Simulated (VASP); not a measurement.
# Nb4HCS8O in VASP: notebook, part 2 of 3

VASP 6.6.1. The steps go on from the part before.

**4. Single point, PBE+D3(BJ)**

Input file INCAR:

```
SYSTEM = Nb4HCS8O
PREC     = Accurate       ! precision mode
ENCUT    = 520            ! plane-wave cutoff, eV
EDIFF    = 1E-6           ! SCF threshold, eV
ISMEAR   = -1             ! smearing method
SIGMA    = 0.05           ! smearing width, eV
LREAL    = Auto         
LASPH    = .TRUE.         ! aspherical terms in the spheres
NELM     = 100            ! most SCF steps
ALGO     = Fast           ! electronic algorithm
ISIF     = 2              ! what is computed and relaxed
LWAVE    = .FALSE.        ! write WAVECAR
LCHARG   = .FALSE.        ! write CHGCAR
GGA      = PE             ! functional
IVDW     = 12             ! dispersion correction
NBANDS   = 68             ! bands
```

Input file KPOINTS:

```
regular mesh
0
G
  3 3 1
  0 0 0
```

Input file POSCAR:

```
Nb4HCS8O
1.0
    6.7000000000      0.0000000000      0.0000000000
   -3.3500000000      5.8023700000      0.0000000000
    0.0000000000      0.0000000000     15.1500000000
Nb S C H O
4 8 1 1 1
Direct
    0.0228185745     -0.0062732987      0.1606204620
    0.0270928835      0.4667230804      0.1622178218
    0.5387335874      0.0091686673      0.1475775578
    0.5585614326      0.5136004770      0.1474323432
    0.3778361813      0.1871648999      0.2548514851
    0.3794051655      0.1688103310      0.0593069307
    0.3707038098      0.6253479182      0.2590825083
    0.3973272169      0.6920275680      0.0502706271
    0.8516875150      0.1282407016      0.2577425743
    0.9130584965      0.2093110229      0.0503498350
    0.8978909404      0.6610057614      0.2659207921
    0.9072119633      0.6629015385      0.0645478548
    0.4039355760      0.1811845849      0.3829240924
    0.5734345044      0.2884510984      0.4051155116
    0.2422320160      0.0281953753      0.4271485149
```

Potentials or basis: VASP PAW PBE potentials, release 64 (Nb_sv, S, C, H, O).

Launch:

```sh
cat potpaw_PBE.64/Nb_sv/POTCAR potpaw_PBE.64/S/POTCAR potpaw_PBE.64/C/POTCAR potpaw_PBE.64/H/POTCAR potpaw_PBE.64/O/POTCAR > POTCAR
mpirun -np 1 vasp_std > vasp.out
```

OUTCAR:

```text
SYSTEM = Nb4HCS8O
   PREC = Accurate
   ENCUT = 520
   EDIFF = 1E-6
   ISMEAR = -1
   LREAL = Auto
   LASPH = .TRUE.
   NELM = 100
   ISIF = 2
   GGA = PE
   IVDW = 12
 IVDW          = 12

 ion  position               nearest neighbor table
   1  0.023  0.994  0.161-   9 2.31  12 2.43   5 2.51  11 2.52  10 2.55   6 2.58
   2  0.027  0.467  0.162-  10 2.26  12 2.37   9 2.44  11 2.46   7 2.48   8 2.75
   3  0.539  0.009  0.148-   6 2.28   8 2.36   9 2.48   5 2.55  10 2.63   7 2.80
   4  0.559  0.514  0.147-  12 2.39   6 2.41   7 2.44   8 2.46   5 2.50  11 2.67
   5  0.378  0.187  0.255-  13 1.95   4 2.50   1 2.51   3 2.55
   6  0.379  0.169  0.059-   3 2.28   4 2.41   1 2.58
   7  0.371  0.625  0.259-   4 2.44   2 2.48   3 2.80
   8  0.397  0.692  0.050-   3 2.36   4 2.46   2 2.75
   9  0.852  0.128  0.258-   1 2.31   2 2.44   3 2.48
  10  0.913  0.209  0.050-   2 2.26   1 2.55   3 2.63
  11  0.898  0.661  0.266-   2 2.46   1 2.52   4 2.67
  12  0.907  0.663  0.065-   2 2.37   4 2.39   1 2.43
  13  0.404  0.181  0.383-  14 1.05  15 1.25   5 1.95
  14  0.573  0.288  0.405-  13 1.05
  15  0.242  0.028  0.427-  13 1.25

  LATTYP: Found a hexagonal cell.
 ALAT       =     6.7000000000
 C/A-ratio  =     2.2611940299

  Lattice vectors:

 A1 = (   6.7000000000,   0.0000000000,   0.0000000000)
 A2 = (  -3.3500000000,   5.8023700000,   0.0000000000)
 A3 = (   0.0000000000,   0.0000000000,  15.1500000000)

Analysis of symmetry for initial positions (statically):
=====================================================================
 Subroutine PRICEL returns:
 Original cell was already a primitive cell.

 Routine SETGRP: Setting up the symmetry group for a
 hexagonal supercell.

 Subroutine GETGRP returns: Found  1 space group operations
 (whereof  1 operations were pure point group operations)
 out of a pool of 24 trial point group operations.

The static configuration has the point symmetry C_1 .

Analysis of symmetry for dynamics (positions and initial velocities):
=====================================================================
 Subroutine PRICEL returns:
 Original cell was already a primitive cell.

 Routine SETGRP: Setting up the symmetry group for a
 hexagonal supercell.

 Subroutine GETGRP returns: Found  1 space group operations
 (whereof  1 operations were pure point group operations)
 out of a pool of 24 trial point group operations.

The dynamic configuration has the point symmetry C_1 .

 Subroutine INISYM returns: Found  1 space group operations
 (whereof  1 operations are pure point group operations),
 and found     1 'primitive' translations

----------------------------------------------------------------------------------------

                                     Primitive cell

  volume of cell :     588.9696

  direct lattice vectors                    reciprocal lattice vectors
     6.700000000  0.000000000  0.000000000     0.149253731  0.086171685  0.000000000
    -3.350000000  5.802370000  0.000000000     0.000000000  0.172343370  0.000000000
     0.000000000  0.000000000 15.150000000     0.000000000  0.000000000  0.066006601

  length of vectors
     6.700000000  6.699999822 15.150000000     0.172343365  0.172343370  0.066006601

  position of ions in fractional coordinates (direct lattice)
     0.022818575  0.993726701  0.160620462
[... 76 lines left out ...]
   ISTART =      0    job   : 0-new  1-cont  2-samecut
   ICHARG =      2    charge: 1-file 2-atom 10-const
   ISPIN  =      1    spin polarized calculation?
   LNONCOLLINEAR =      F non collinear calculations
   LSORBIT =      F    spin-orbit coupling
   LASPH  =      T    aspherical Exc in radial PAW
   ENCUT  =  520.0 eV  38.22 Ry    6.18 a.u.  12.46 12.46 28.17*2*pi/ulx,y,z
   NELM   =    100;   NELMIN=  2; NELMDL= -5     # of ELM steps
   EDIFF  = 0.1E-05   stopping-criterion for ELM
   LREAL  =      T    real-space projection
   EDIFFG = 0.1E-04   stopping-criterion for IOM
   NSW    =      0    number of steps for IOM
   IBRION =     -1    ionic relax: 0-MD 1-quasi-New 2-CG
   NFREE  =      0    steps in history (QN), initial steepest desc. (CG)
   ISIF   =      2    stress and relaxation
   ISYM   =      2    0-nonsym 1-usesym 2-fastsym
   POTIM  = 0.5000    time-step for ionic-motion
   TEBEG  =    0.0;   TEEND  =   0.0 temperature during run
   PSTRESS=    0.0 pullay stress
   NELECT =     111.0000    total number of electrons
   NUPDOWN=      -1.0000    fix difference up-down
   EMIN   =  10.00;   EMAX   =-10.00  energy-range for DOS
   EFERMI =   0.00;   METHOD = LEGACY
   ISMEAR =    -1;   SIGMA  =   0.05  broadening in eV -4-tet -1-fermi 0-gaus
   EFERMI_NEDOS =   21; number of points for ismear=-14 and -15
   IALGO  =     68    algorithm
   IMIX   =      4    mixing-type and parameters
     AMIX     =   0.40;   BMIX     =  1.00
     AMIX_MAG =   1.60;   BMIX_MAG =  1.00
  volume/ion in A,a.u.               =      39.26       264.97
  Fermi-wavevector in a.u.,A,eV,Ry     =   0.938609  1.773714 11.986563  0.880987
  Thomas-Fermi vector in A             =   2.065838
   LORBIT       =      0    0 simple, 1 ext, 2 COOP (PROOUT), +10 PAW based schemes
   GGA     = PE    functional components
   LHFCALC =     F    Hartree Fock is set to
   AEXX    =    0.0000 exact exchange contribution
   IVDW    =    12    specifies the selected vdW correction
   LEPSILON=     F    determine dielectric tensor
   LRPA    =     F    only Hartree local field effects (RPA)
 non-spin polarized calculation
 RMM-DIIS sequential band-by-band and
  energy-cutoff  :      520.00
  volume of cell :      588.97
 maximum number of plane-waves:     15909
 NGX is ok and might be reduce to    50
   NGX = 25   NGY = 25   NGZ = 57

 number of electron     110.9999998 magnetization

 Free energy of the ion-electron system (eV)
  ---------------------------------------------------
  ext. energy  EPLUGINS =         0.00000000
  ---------------------------------------------------
  free energy    TOTEN  =      -103.17844099 eV

  energy without entropy =     -103.10497097  energy(sigma->0) =     -103.14170598

 E-fermi :  -0.2840     XC(G=0):  -5.2374

 val. band max:       -0.2868968288   @ k =   0.0000   0.0000   0.0000
 cond. band min:      -0.2784055200   @ k =   0.0000   0.3333   0.0000
 fundamental gap:      0.0084913088
 Fermi energy:        -0.2840420614

 k-point     1 :       0.0000    0.0000    0.0000
  band No.  band energies     occupation
      1     -55.4987      2.00000
      2     -55.4442      2.00000
      3     -55.4059      2.00000
      4     -55.2765      2.00000
      5     -31.8465      2.00000
      6     -31.7578      2.00000
[... 339 lines left out ...]
     66       2.6098      0.00000
     67       2.7321      0.00000
 [bands above 67 left out]

------------------------ aborting loop because EDIFF is reached ----------------------------------------

 Edisp (eV)   -3.93459

 E8    (eV) :    -1.6942

  FORCE on cell =-STRESS in cart. coord.  units (eV):
  Direction    XX          YY          ZZ          XY          YZ          ZX
  --------------------------------------------------------------------------------------
  -------------------------------------------------------------------------------------
  Total       0.57339     0.59390     0.72405    -3.97458     9.82524     1.92324
  in kB       1.55980     1.61560     1.96964   -10.81209    26.72767     5.23179
  external pressure =        1.72 kB  Pullay stress =        0.00 kB

 VOLUME and BASIS-vectors are now :
 -----------------------------------------------------------------------------
  energy-cutoff  :      520.00
  volume of cell :      588.97
      direct lattice vectors                 reciprocal lattice vectors
     6.700000000  0.000000000  0.000000000     0.149253731  0.086171685  0.000000000
    -3.350000000  5.802370000  0.000000000     0.000000000  0.172343370  0.000000000
     0.000000000  0.000000000 15.150000000     0.000000000  0.000000000  0.066006601

 POSITION                                       TOTAL-FORCE (eV/Angst)
 -----------------------------------------------------------------------------------
     -3.17610      5.76597      2.43340         1.589872     -0.221948     -0.701313
     -1.38200      2.70810      2.45760         1.646282      2.226578      1.380497
      3.57880      0.05320      2.23580         2.794384     -0.905261      2.045509
      2.02180      2.98010      2.23360         0.097361      0.477589      1.619429
      1.90450      1.08600      3.86100         0.055023     -0.741825      0.401796
      1.97650      0.97950      0.89850        -1.452946      0.297975     -1.121163
      0.38880      3.62850      3.92510        -0.614068      1.434285     -0.397993
      0.34380      4.01540      0.76160        -0.228922     -1.217512     -0.120079
      5.27670      0.74410      3.90480        -1.191623      0.782869      1.110929
      5.41630      1.21450      0.76280        -0.642158     -2.710587     -1.010297
      3.80150      3.83540      4.02870        -1.082262     -0.043816     -0.437014
      3.85760      3.84640      0.97790        -1.010542      0.680289     -1.623084
      2.09940      1.05130      5.80130        -2.746270     -4.659109      0.590464
      2.87570      1.67370      6.13750         1.164516      1.465767      0.469637
      1.52850      0.16360      6.47130         1.621353      3.134707     -2.207317
 -----------------------------------------------------------------------------------
    total drift:                               -0.003647     -0.002559     -0.004036

  FREE ENERGIE OF THE ION-ELECTRON SYSTEM (eV)
  ---------------------------------------------------
  free  energy   TOTEN  =      -107.1130330174 eV

  energy  without entropy=     -107.0395629948  energy(sigma->0) =     -107.07629801
```

Wall time 5.6 min (1 thread of Intel Xeon 6975P-C (Granite Rapids), shared host); peak memory 0.71 GiB.

Results:

```yaml
Free_energy: -107.1130 eV
Largest_force: 5.440 eV/Å
Band_gap_on_the_k_mesh: none (metal or under the smearing width)
Dispersion_energy_per_atom: -0.262 eV
```

Forces in eV/Å, atoms in the order of the input:
```
Nb   1.590 -0.222 -0.701
Nb   1.646  2.227  1.380
Nb   2.794 -0.905  2.046
Nb   0.097  0.478  1.619
S    0.055 -0.742  0.402
S   -1.453  0.298 -1.121
S   -0.614  1.434 -0.398
S   -0.229 -1.218 -0.120
S   -1.192  0.783  1.111
S   -0.642 -2.711 -1.010
S   -1.082 -0.044 -0.437
S   -1.011  0.680 -1.623
C   -2.746 -4.659  0.590
H    1.165  1.466  0.470
O    1.621  3.135 -2.207
```

Levels at points of the mesh, in eV from the Fermi level:
```csv
k point,band 52,band 53,band 54,band 55,band 56,band 57,band 58,band 59
"(0.00, 0.00, 0.00)",-1.35,-1.17,-0.45,-0.20,0.00,0.61,1.03,1.89
```

Caveat: the k mesh is coarse (spacing up to 0.36 Å⁻¹), so the values aren't converged; the standard files for N, O and F lose accuracy on very short bonds; an odd number of electrons without spin polarisation forces a metal; a magnetic or distorted state may lie lower.

**5. Single point, PBE+D3(BJ)**

Input file INCAR:

```
PREC = Accurate ; ENCUT = 520
EDIFF = 1E-6 ; ISMEAR = -1
SIGMA = 0.05 ; LREAL = Auto
LASPH = T ; NELM = 100
ALGO = Fast ; ISIF = 2
LWAVE = F ; LCHARG = F
GGA = PE ; IVDW = 12
NBANDS = 68
```

Input file KPOINTS:

```
Automatic mesh
0
Gamma
  3 3 1
```

Input file POSCAR:

```
Nb4HCS8O
1.0
    6.7000000000      0.0000000000      0.0000000000
   -3.3500000000      5.8023700000      0.0000000000
    0.0000000000      0.0000000000     15.1500000000
Nb S C H O
4 8 1 1 1
Direct
    0.0160495238     -0.0181994599      0.1575313531
    0.0363586810      0.4807173620      0.1572607261
    0.5515634881      0.0179926478      0.1438943894
    0.5620522027      0.5165820173      0.1476501650
    0.3604454246      0.1783236850      0.2489834983
    0.3663643357      0.1841316565      0.0482046205
    0.3960532310      0.6652109397      0.2537689769
    0.4010164246      0.6929582222      0.0446732673
    0.8300434474      0.1236391337      0.2588316832
    0.9036819372      0.2078116356      0.0347458746
    0.8757734536      0.6925618325      0.2548052805
    0.9148548379      0.6689335565      0.0526072607
    0.4072420832      0.1174692410      0.3774257426
    0.5856671175      0.1770655784      0.3798679868
    0.2651778587      0.0168034786      0.4352409241
```

Launch:

```sh
cat potpaw_PBE.64/Nb_sv/POTCAR potpaw_PBE.64/S/POTCAR potpaw_PBE.64/C/POTCAR potpaw_PBE.64/H/POTCAR potpaw_PBE.64/O/POTCAR > POTCAR
mpirun -np 1 vasp_std > vasp.out
```

It took 5.9 min on 1 thread of Intel Xeon 6975P-C (Granite Rapids), shared host; peak memory 0.71 GiB.

The run converged. Its results:

| Item | Value |
| --- | --- |
| Free energy | -107.2602 eV |
| Largest force | 3.792 eV/Å |
| Band gap on the k mesh | none (metal or under the smearing width) |
| Dispersion energy per atom | -0.260 eV |

Forces on the atoms (eV/Å):
```
Nb   0.049  2.436 -2.905
Nb   0.468  0.825  0.023
Nb   0.466 -0.179 -0.237
Nb  -0.467  0.459 -0.466
S    0.663 -0.809  0.941
S    0.362 -0.509  0.751
S   -1.360  0.063 -0.584
S   -0.189 -0.851  0.630
S    0.366  1.862 -0.235
S   -0.422 -1.400  1.887
S    1.235 -2.482  1.598
S   -1.210  0.188 -0.123
C   -2.495 -1.662  1.056
H    1.628  0.668  0.121
O    0.905  1.391 -2.457
```

Levels at points of the mesh, in eV from the Fermi level:
```tsv
k point	band 52	band 53	band 54	band 55	band 56	band 57	band 58	band 59	band 60	band 61
(0.00, 0.00, 0.00)	-1.12	-0.88	-0.41	-0.26	-0.04	0.51	1.30	2.13	2.27	2.29
```

Caveat: the k mesh is coarse (spacing up to 0.36 Å⁻¹), so the values aren't converged; the standard files for N, O and F lose accuracy on very short bonds; an odd number of electrons without spin polarisation forces a metal; a magnetic or distorted state may lie lower.

(Continued in part 3 of 3.)
